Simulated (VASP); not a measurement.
Computed with PBEsol GGA, VASP's PBE PAW potentials (set 64) (plane waves; VASP 6.6.1).

A VASP calculation is set up with these files.

KPOINTS:
```
Automatic mesh
0
Gamma
5 5 1
0 0 0
```

**POSCAR**
```
MoSe2
1
    1.6450000000    -2.8492240000     0.0000000000
    1.6450000000     2.8492240000     0.0000000000
    0.0000000000     0.0000000000    12.9300000000
Mo Se
2 4
Direct
  0.3304800000   0.6656680000   0.2493210000
  0.6848290000   0.3252140000   0.7473910000
  0.3421730000   0.6635120000   0.8803310000
  0.6542870000   0.3241750000   0.3835890000
  0.6587690000   0.3523000000   0.1164180000
  0.3294620000   0.6691310000   0.6229510000
```

**INCAR**
```
SYSTEM = MoSe2
PREC = Accurate
ENCUT = 300
EDIFF = 1E-6
NELM = 100
ALGO = Normal
LREAL = .FALSE.
LASPH = .TRUE.
ISMEAR = -1
SIGMA = 0.01
GGA = PS
LMAXMIX = 4
LWAVE = .FALSE.
LCHARG = .FALSE.
ISIF = 2
```

POTCAR, in this order: Mo_sv Se (PBE.64 set). Program: vasp_std.

Problem. What will the output report for the number of irreducible k-points (NKPTS), largest plane-wave count, number of space-group operations, FFT grid (NGX, NGY, NGZ)?

Solution. 
```yaml
number of irreducible k-points (NKPTS): 13
largest_plane_wave_count: 1444
number_of_space_group_operations: 1
FFT grid (NGX, NGY, NGZ): 20 × 20 × 80
```

The structure is a typed MoSe2 crystal, P6_3/mmc before its atoms were moved at random from their ideal sites, which leaves P1. The cell was not relaxed at this level.
